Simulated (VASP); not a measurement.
Output of a VASP run:

### OSZICAR
```
...
DAV:   8    -0.422272525611E+02   -0.26051E-05   -0.82371E-07  1240   0.982E-03    0.950E-03
DAV:   9    -0.422272521928E+02    0.36826E-06   -0.96244E-06   985   0.285E-02    0.343E-03
DAV:  10    -0.422272529397E+02   -0.74690E-06   -0.50993E-07  1248   0.528E-03    0.441E-03
DAV:  11    -0.422272531238E+02   -0.18406E-06   -0.95829E-09   538   0.972E-04    0.488E-03
DAV:  12    -0.422272531300E+02   -0.62760E-08   -0.42282E-09   496   0.630E-04
   3 F= -.42227253E+02 E0= -.42227253E+02  d E =-.894964E-02
       N       E                     dE             d eps       ncg     rms          rms(c)
DAV:   1    -0.422386656140E+02   -0.11412E-01   -0.56194E-01   954   0.540E+00    0.694E-01
DAV:   2    -0.422333017941E+02    0.53638E-02   -0.35083E-02  1126   0.212E+00    0.339E-01
DAV:   3    -0.422302178438E+02    0.30840E-02   -0.55701E-03  1241   0.798E-01    0.194E-01
DAV:   4    -0.422300399102E+02    0.17793E-03   -0.16505E-03  1130   0.486E-01    0.549E-02
DAV:   5    -0.422298805119E+02    0.15940E-03   -0.88474E-04   964   0.307E-01    0.242E-02
DAV:   6    -0.422300103404E+02   -0.12983E-03   -0.38249E-04   957   0.201E-01    0.197E-02
DAV:   7    -0.422299912939E+02    0.19046E-04   -0.67732E-05   992   0.731E-02    0.317E-03
DAV:   8    -0.422300057355E+02   -0.14442E-04   -0.60620E-06  1171   0.256E-02    0.387E-03
DAV:   9    -0.422299933259E+02    0.12410E-04   -0.17498E-06  1058   0.143E-02    0.259E-03
DAV:  10    -0.422300071653E+02   -0.13839E-04   -0.95642E-07  1012   0.106E-02    0.482E-04
DAV:  11    -0.422299974395E+02    0.97258E-05   -0.43160E-07   996   0.760E-03    0.155E-04
DAV:  12    -0.422299995076E+02   -0.20681E-05   -0.42943E-08   775   0.202E-03    0.132E-04
DAV:  13    -0.422299989161E+02    0.59150E-06   -0.68966E-09   499   0.708E-04    0.835E-05
DAV:  14    -0.422299996955E+02   -0.77932E-06   -0.38129E-09   486   0.594E-04    0.543E-05
DAV:  15    -0.422299996659E+02    0.29584E-07   -0.37716E-10   485   0.222E-04
   4 F= -.42230000E+02 E0= -.42230000E+02  d E =-.274654E-02
       N       E                     dE             d eps       ncg     rms          rms(c)
DAV:   1    -0.422371129213E+02   -0.71132E-02   -0.41101E-01   954   0.462E+00    0.589E-01
DAV:   2    -0.422331596071E+02    0.39533E-02   -0.25738E-02  1119   0.185E+00    0.290E-01
DAV:   3    -0.422308960603E+02    0.22635E-02   -0.41216E-03  1256   0.692E-01    0.167E-01
DAV:   4    -0.422307695089E+02    0.12655E-03   -0.12144E-03  1107   0.420E-01    0.466E-02
DAV:   5    -0.422306495795E+02    0.11993E-03   -0.67144E-04   963   0.266E-01    0.205E-02
DAV:   6    -0.422307477451E+02   -0.98166E-04   -0.29017E-04   957   0.175E-01    0.172E-02
DAV:   7    -0.422307315576E+02    0.16188E-04   -0.51552E-05   982   0.633E-02    0.264E-03
DAV:   8    -0.422307427118E+02   -0.11154E-04   -0.43784E-06  1171   0.216E-02    0.332E-03
DAV:   9    -0.422307324982E+02    0.10214E-04   -0.12900E-06  1026   0.122E-02    0.220E-03
DAV:  10    -0.422307442771E+02   -0.11779E-04   -0.76528E-07  1026   0.945E-03    0.457E-04
DAV:  11    -0.422307359152E+02    0.83619E-05   -0.34278E-07   904   0.681E-03    0.150E-04
DAV:  12    -0.422307376671E+02   -0.17519E-05   -0.38697E-08   708   0.195E-03    0.116E-04
DAV:  13    -0.422307372201E+02    0.44696E-06   -0.52293E-09   513   0.694E-04    0.774E-05
DAV:  14    -0.422307378204E+02   -0.60033E-06   -0.25368E-09   492   0.471E-04    0.432E-05
DAV:  15    -0.422307377824E+02    0.38062E-07   -0.31023E-10   485   0.184E-04
   5 F= -.42230738E+02 E0= -.42230738E+02  d E =-.348465E-02
```

OUTCAR:
```
------------------------ aborting loop because EDIFF is reached ----------------------------------------
  FORCE on cell =-STRESS in cart. coord.  units (eV):
  Direction    XX          YY          ZZ          XY          YZ          ZX
  --------------------------------------------------------------------------------------
  Total       -0.1325005     -0.1325005     -0.1399012     -0.0000000      0.0000000      0.0000000
  in kB       -2.8283233     -2.8283238     -2.9862970     -0.0000000      0.0000000      0.0000000
  external PRESSURE =      -2.8809814 kB  Pullay stress =       0.0000000 kB
  volume of cell :       75.06
      direct lattice vectors                 reciprocal lattice vectors
     1.838478707 -3.184338772  0.000000000     0.271963987 -0.157018469 -0.000000000
     1.838478707  3.184338772  0.000000000     0.271963987  0.157018469  0.000000000
     0.000000000 -0.000000000  6.410487072    -0.000000000  0.000000000  0.155994387
 POSITION                                       TOTAL-FORCE (eV/Angst)
 -----------------------------------------------------------------------------------
      0.00000     -0.00000      0.00000        -0.000000     -0.000000      0.000000
      1.83848      1.06145      1.46185        -0.000000      0.000000     -0.003427
      1.83848     -1.06145      4.94864         0.000000     -0.000000      0.003427
 -----------------------------------------------------------------------------------
    total drift:                                0.000000     -0.000000      0.000000
  FREE ENERGIE OF THE ION-ELECTRON SYSTEM (eV)
  ---------------------------------------------------
  free  energy   TOTEN  =       -42.2307377824 eV

  energy  without entropy=      -42.2307377824  energy(sigma->0) =      -42.23073778

 reached required accuracy - stopping structural energy minimisation
```
(Selected blocks of OUTCAR.)

**POSCAR**
```
SnS2
1
    1.8535971122    -3.2105246588     0.0000000000
    1.8535971122     3.2105246588     0.0000000000
    0.0000000000     0.0000000000     6.3063423516
Sn S
1 2
Direct
  0.0000000000   0.0000000000   0.0000000000
  0.3333330000   0.6666670000   0.2342000724
  0.6666670000   0.3333330000   0.7657999276
```

Question: Write an INCAR and KPOINTS that could have produced this output.

Answer: Several could match; the one computed here: the input of the run itself, r2SCAN meta-GGA, plane waves, VASP's PBE PAW potentials (set 64).

INCAR:
```
ALGO  =  Normal
EDIFF  =  1E-7
EDIFFG  =  -0.01
ENCUT  =  520
IBRION  =  2
ISIF  =  4
ISMEAR  =  0
LASPH  =  .TRUE.
LCHARG  =  .FALSE.
LMAXMIX  =  4
LMIXTAU  =  .TRUE.
LREAL  =  .FALSE.
LWAVE  =  .FALSE.
METAGGA  =  R2SCAN
NELM  =  100
NSW  =  30
PREC  =  Accurate
SIGMA  =  0.05
SYSTEM  =  SnS2
```

File KPOINTS:
```
Automatic mesh
0
Gamma
7 7 4
0 0 0
```

POTCAR, in this order: Sn_d S (PBE.64 set). Program: vasp_std.

The compound is SnS2 in the 1T layered structure. This cell is one point of a volume scan, at 1.03 of the reference volume. Symmetry was kept, so distortions that lower it aren't found.
